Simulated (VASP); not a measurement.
Runs of VASP 6.6.1 on TlBiO3. Symmetry: Pm-3m, No. 221, cubic system. The conventional cell has a = 4.310 Å, b = 4.310 Å, c = 4.310 Å, α = 90.00°, β = 90.00°, γ = 90.00°. Around Tl (site symmetry m-3m) lie 12 O at 3.05 Å. Bi (site symmetry m-3m) has 6 O at 2.16 Å as nearest neighbours. Around O (site symmetry 4/mmm) lie 2 Bi at 2.16 Å. The cell was built by a generator and needn't be a form met in nature.

```csv
task,level,potentials or basis,spin,cell,k mesh,cutoff (eV),smearing,gap on the mesh (eV),pressure (GPa)
density of states,optB86b-vdW,"VASP PAW PBE potentials, release 64 (Tl_d, Bi_d, O)","non-collinear, ferromagnetic start",as given,5 × 5 × 5,520,gaussian 0.01 eV,none,-2.5
relaxation of the atoms,LDA,"VASP PAW LDA potentials, release 64 (Tl_d, Bi_d, O)",off,atoms relaxed,6 × 6 × 6,520,gaussian 0.05 eV,none,-8.1
density of states,SCAN+D3(BJ),"VASP PAW PBE potentials, release 64 (Tl_d, Bi_d, O)","SOC, no magnetisation",as given,5 × 5 × 5,520,tetrahedron,-,-5.6
single point,PBE,"VASP PAW PBE potentials, release 64 (Tl_d, Bi_d, O)",off,as given,6 × 6 × 6,520,fermi-dirac 0.05 eV,none,(a)
relaxation of cell and atoms,PBE,"VASP PAW PBE potentials, release 64 (Tl_d, Bi_d, O)",off,relaxed,6 × 6 × 6,600,gaussian 0.05 eV,none,0.0
```

Task: Estimate the missing entries.

Result: (a) 0.1.

Caveats: spin-orbit coupling is left out, which moves the levels of the heavy elements (some runs); the PAW data sets were made with another functional, which shifts forces and pressure a little (some runs); the relaxation stopped at its first step, so nothing moved (some runs).

A k mesh can miss the band edges, and rows without SOC leave out spin-orbit coupling on Bi, Tl.

A gap of «none» marks a metal or a gap under the smearing width.

Timing: 5 timed runs behind this (inputs of 5 atoms) needed 13 s to 4 min of wall time each (median 22 s), on one MPI rank of Intel Xeon 6975P-C (Granite Rapids). Of these: LDA relaxation, 13 s; PBE single point, 16 s; PBE cell relaxation, 22 s. Launch command of the longest: `mpirun -np 1 vasp_ncl > vasp.out`. The times give a sense of scale, and aren't a controlled comparison. The hosts were shared with other jobs.
